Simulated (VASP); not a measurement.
# GdCo2 (Fm-3m) in VASP: single point with PBE

Aim: the single point of GdCo2 with PBE.

Everything below comes from runs of VASP 6.6.1. Logs are shortened: lines on timing, memory, paths and dates and some standing lists are left out, and cuts for length are marked.

### Step 1. The cell of the first run

It takes space group Fm-3m (No. 225, cubic). Conventional cell: a = 5.717 Å, b = 5.717 Å, c = 5.717 Å, α = 90.00°, β = 90.00°, γ = 90.00°. Gd (site symmetry m-3m) has 8 Co at 2.48 Å within 3.3 Å. Co (site symmetry -43m) has 4 Gd at 2.48 Å and 6 Co at 2.86 Å within 3.3 Å.

### Step 2. Single point, PBE

Contents of POSCAR:

```
GdCo2
1.0
    0.0000000000      2.8582886500      2.8582886500
    2.8582886500      0.0000000000      2.8582886500
    2.8582886500      2.8582886500      0.0000000000
Gd Co
1 2
Direct
    0.0000000000      0.0000000000      0.0000000000
    0.2500000000      0.2500000000      0.2500000000
    0.7500000000      0.7500000000      0.7500000000
```

Contents of INCAR.step1:

```
SYSTEM = GdCo2
  PREC = Accurate
  ENCUT = 520
  EDIFF = 1E-6
  ISMEAR = -1
  SIGMA = 0.1
  LREAL = .FALSE.
  LASPH = .TRUE.
  NELM = 200
  ALGO = Normal
  ISIF = 2
  LWAVE = .FALSE.
  LCHARG = .TRUE.
  LMAXMIX = 6
  GGA = PE
  NBANDS = 25
  GGA_COMPAT = .FALSE.
  NEDOS = 2001
  LORBIT = 11
```

Contents of KPOINTS.step1:

```
regular mesh
0
G
  7 7 7
  0 0 0
```

Contents of INCAR.step2:

```
SYSTEM = GdCo2
  PREC = Accurate
  ENCUT = 520
  EDIFF = 1E-6
  ISMEAR = -5
  SIGMA = 0.1
  LREAL = .FALSE.
  LASPH = .TRUE.
  NELM = 200
  ALGO = Normal
  ISIF = 2
  LWAVE = .FALSE.
  LCHARG = .FALSE.
  LMAXMIX = 6
  GGA = PE
  LORBIT = 11
  NBANDS = 25
  NEDOS = 2001
  ICHARG = 11
  GGA_COMPAT = .FALSE.
```

Contents of KPOINTS.step2:

```
regular mesh
0
G
  11 11 11
  0 0 0
```

Potentials or basis: VASP PAW PBE potentials, release 64 (Gd, Co).

Run with:

```console
> cat potpaw_PBE.64/Gd/POTCAR potpaw_PBE.64/Co/POTCAR > POTCAR
> cp INCAR.step1 INCAR
> cp KPOINTS.step1 KPOINTS
> mpirun -np 1 vasp_std > vasp.out
> cp INCAR.step2 INCAR
> cp KPOINTS.step2 KPOINTS
> mpirun -np 1 vasp_std > vasp.out
```

OUTCAR:

```text
SYSTEM = GdCo2
   PREC = Accurate
   ENCUT = 520
   EDIFF = 1E-6
   ISMEAR = -5
   LREAL = .FALSE.
   LASPH = .TRUE.
   NELM = 200
   ISIF = 2
   GGA = PE
   LORBIT = 11
   ICHARG = 11

 ion  position               nearest neighbor table
   1  0.000  0.000  0.000-   3 2.48   3 2.48   3 2.48   2 2.48   3 2.48   2 2.48   2 2.48   2 2.48

   2  0.250  0.250  0.250-   1 2.48   1 2.48   1 2.48   1 2.48   3 2.86   3 2.86   3 2.86   3 2.86
                             3 2.86   3 2.86
   3  0.750  0.750  0.750-   1 2.48   1 2.48   1 2.48   1 2.48   2 2.86   2 2.86   2 2.86   2 2.86
                             2 2.86   2 2.86

  LATTYP: Found a face centered cubic cell.
 ALAT       =     5.7165773000

  Lattice vectors:

 A1 = (   0.0000000000,   2.8582886500,   2.8582886500)
 A2 = (   2.8582886500,   0.0000000000,   2.8582886500)
 A3 = (   2.8582886500,   2.8582886500,   0.0000000000)

Analysis of symmetry for initial positions (statically):
=====================================================================
 Subroutine PRICEL returns:
 Original cell was already a primitive cell.

 Routine SETGRP: Setting up the symmetry group for a
 face centered cubic supercell.

 Subroutine GETGRP returns: Found 48 space group operations
 (whereof 48 operations were pure point group operations)
 out of a pool of 48 trial point group operations.

The static configuration has the point symmetry O_h .

Analysis of symmetry for dynamics (positions and initial velocities):
=====================================================================
 Subroutine PRICEL returns:
 Original cell was already a primitive cell.

 Routine SETGRP: Setting up the symmetry group for a
 face centered cubic supercell.

 Subroutine GETGRP returns: Found 48 space group operations
 (whereof 48 operations were pure point group operations)
 out of a pool of 48 trial point group operations.

The dynamic configuration has the point symmetry O_h .

 Subroutine INISYM returns: Found 48 space group operations
 (whereof 48 operations are pure point group operations),
 and found     1 'primitive' translations

----------------------------------------------------------------------------------------

                                     Primitive cell

  volume of cell :      46.7034

  direct lattice vectors                    reciprocal lattice vectors
     0.000000000  2.858288650  2.858288650    -0.174929848  0.174929848  0.174929848
     2.858288650  0.000000000  2.858288650     0.174929848 -0.174929848  0.174929848
     2.858288650  2.858288650  0.000000000     0.174929848  0.174929848 -0.174929848

  length of vectors
[... 98 lines left out ...]
   NUPDOWN=      -1.0000    fix difference up-down
   EMIN   =  10.00;   EMAX   =-10.00  energy-range for DOS
   EFERMI =   0.00;   METHOD = LEGACY
   ISMEAR =    -5;   SIGMA  =   0.10  broadening in eV -4-tet -1-fermi 0-gaus
   EFERMI_NEDOS =   21; number of points for ismear=-14 and -15
   IALGO  =     38    algorithm
   IMIX   =      4    mixing-type and parameters
     AMIX     =   0.40;   BMIX     =  1.00
     AMIX_MAG =   1.60;   BMIX_MAG =  1.00
  volume/ion in A,a.u.               =      15.57       105.06
  Fermi-wavevector in a.u.,A,eV,Ry     =   1.501042  2.836559 30.655665  2.253128
  Thomas-Fermi vector in A             =   2.612464
   LORBIT       =     11    0 simple, 1 ext, 2 COOP (PROOUT), +10 PAW based schemes
   GGA     = PE    functional components
   LHFCALC =     F    Hartree Fock is set to
   AEXX    =    0.0000 exact exchange contribution
   IVDW    =     0    specifies the selected vdW correction
   LEPSILON=     F    determine dielectric tensor
   LRPA    =     F    only Hartree local field effects (RPA)
 non-spin polarized calculation
 Fermi weights with tetrahedron method with Bloechl corrections
  energy-cutoff  :      520.00
  volume of cell :       46.70
 maximum number of plane-waves:      1283
 NGX is ok and might be reduce to    30

 number of electron      35.9999995 magnetization

 Free energy of the ion-electron system (eV)
  ---------------------------------------------------
  ext. energy  EPLUGINS =         0.00000000
  ---------------------------------------------------
  free energy    TOTEN  =       -16.33331866 eV

  energy without entropy =      -16.33331866  energy(sigma->0) =      -16.33331866

 E-fermi :   6.1494     XC(G=0): -12.1230

 val. band max:        6.1536865747   @ k =  -0.4545   0.1818   0.0000
 cond. band min:       6.1288038079   @ k =   0.3636   0.0000   0.0000
 fundamental gap:     -0.0248827668
 Fermi energy:         6.1494291056

 k-point     1 :       0.0000    0.0000    0.0000
  band No.  band energies     occupation
      1     -35.3510      2.00000
      2     -13.4938      2.00000
      3     -13.4938      2.00000
      4     -13.4938      2.00000
      5       0.4706      2.00000
      6       3.1914      2.00000
[... 661 lines left out ...]
     24       7.6243      0.00000
     25       9.5053      0.00000

 [... further k-points ...]

------------------------ aborting loop because EDIFF is reached ----------------------------------------

  FORCE on cell =-STRESS in cart. coord.  units (eV):
  Direction    XX          YY          ZZ          XY          YZ          ZX
  --------------------------------------------------------------------------------------
  -------------------------------------------------------------------------------------
  Total       -2.3102878     -2.3102878     -2.3102878     -0.0000000      0.0000000      0.0000000
  in kB      -79.2553198    -79.2553198    -79.2553198     -0.0000000      0.0000000      0.0000000
  external PRESSURE =     -79.2553198 kB  Pullay stress =       0.0000000 kB

 VOLUME and BASIS-vectors are now :
 -----------------------------------------------------------------------------
  energy-cutoff  :      520.00
  volume of cell :       46.70
      direct lattice vectors                 reciprocal lattice vectors
     0.000000000  2.858288650  2.858288650    -0.174929848  0.174929848  0.174929848
     2.858288650  0.000000000  2.858288650     0.174929848 -0.174929848  0.174929848
     2.858288650  2.858288650  0.000000000     0.174929848  0.174929848 -0.174929848

 POSITION                                       TOTAL-FORCE (eV/Angst)
 -----------------------------------------------------------------------------------
      0.00000      0.00000      0.00000        -0.000000     -0.000000     -0.000000
      1.42914      1.42914      1.42914        -0.000000     -0.000000      0.000000
      4.28743      4.28743      4.28743         0.000000      0.000000     -0.000000
 -----------------------------------------------------------------------------------
    total drift:                                0.000000     -0.000000      0.000000

  FREE ENERGIE OF THE ION-ELECTRON SYSTEM (eV)
  ---------------------------------------------------
  free  energy   TOTEN  =       -16.3333186560 eV

  energy  without entropy=      -16.3333186560  energy(sigma->0) =      -16.33331866

 total charge

# of ion       s       p       d       f       tot
--------------------------------------------------
    1        2.098   5.500   0.853   7.374  15.825
    2        0.489   0.304   7.469   0.000   8.262
    3        0.489   0.304   7.469   0.000   8.262
--------------------------------------------------
tot          3.076   6.108  15.791   7.374  32.349
```

It took 2.2 min on 1 thread of Intel Xeon 8481C, shared host; peak memory 0.22 GiB.

Results:

| Item | Value |
| --- | --- |
| Valence electrons inside the program's atomic spheres | Gd 15.82; Co 8.26 |

Levels at points of the mesh, in eV from the Fermi level:
```tsv
k point	band 14	band 15	band 16	band 17	band 18	band 19	band 20	band 21	band 22	band 23
(0.00, 0.00, 0.00)	-0.41	-0.10	-0.10	-0.10	-0.02	-0.02	-0.02	0.00	0.00	1.36
```

Caveat: spin-orbit coupling is left out, which moves the levels of the heavy elements; the run has no spin polarisation; semilocal functionals describe open f shells poorly, which spoils levels, moments and volumes. Spin polarisation is off, so any magnetic state and its effect on volume and gap are missing.
